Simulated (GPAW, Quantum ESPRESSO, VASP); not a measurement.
## Ir₂SrGe₂ (I4/mmm, 5 atoms in the cell) computed with different codes at matched settings

Self-consistent single point.

```xyz
5
Lattice="-2.1021 2.1021 5.4008 2.1021 -2.1021 5.4008 2.1021 2.1021 -5.4008" Properties=species:S:1:pos:R:3 pbc="T T T"
Sr     0.0000     0.0000     0.0000
Ge     0.0000     0.0000     3.9826
Ge     0.0000     0.0000     6.8189
Ir     2.1021     0.0000     2.7004
Ir     0.0000     2.1021     2.7004
```

All programs got the same cell, k-point mesh and kind of occupations (in VASP's words: KPOINTS grid = 7 7 7; KPOINTS shift = 0 0 0; ISMEAR = 0; SIGMA = 0.136 eV); potentials, basis and cutoffs are each program's usual ones.

```csv
code,model,pressure (GPa),largest force (eV/Å),cutoff
VASP,"PBEsol, VASP's PBE PAW potentials (set 64)",-3.06,0.152,300 eV
GPAW,"PBEsol, GPAW PAW datasets PBEsol (made by gpaw-setup)",-2.19,0.148,550 eV
Quantum ESPRESSO,"PBEsol, PSlibrary PAW (PBE) pseudopotentials",-1.22,0.347,45 Ry
```

The spread over the programs that give each value: pressure within 1.84 GPa; largest force within 0.199 eV/Å.

The starting cell comes from a database of computed structures (which also holds hypothetical and non-ambient phases and stackings), without a prior relaxation at this level. On VASP's run: Spin-orbit coupling is off. Spin polarisation is off. In the base run, with a pressure of about -3 GPa the cell is away from its equilibrium volume at this level.

**Question.** Why do the programs differ, and what cannot be compared?

**Answer.** Differences of this kind can come from the potentials, where these differ, and from what each basis and cutoff leave unconverged. The valence holds different numbers of electrons (VASP 56, GPAW 48, Quantum ESPRESSO 36). The zero of total energies and Fermi levels follows the potentials and each program's conventions, so they are not compared here. In the force vectors, Quantum ESPRESSO (by 0.194) lies more than 0.08 eV/Å from the median of the plane-wave programs.

VASP's run is marked for a possible Pulay error in its stress at this cutoff; no cutoff test was made.

Left out of this page: unnamed code, ABINIT, CP2K, Elk and FLEUR (not drawn, or without a comparable value); SIESTA (unsound by tests on forces, stress, charge or solver warnings).
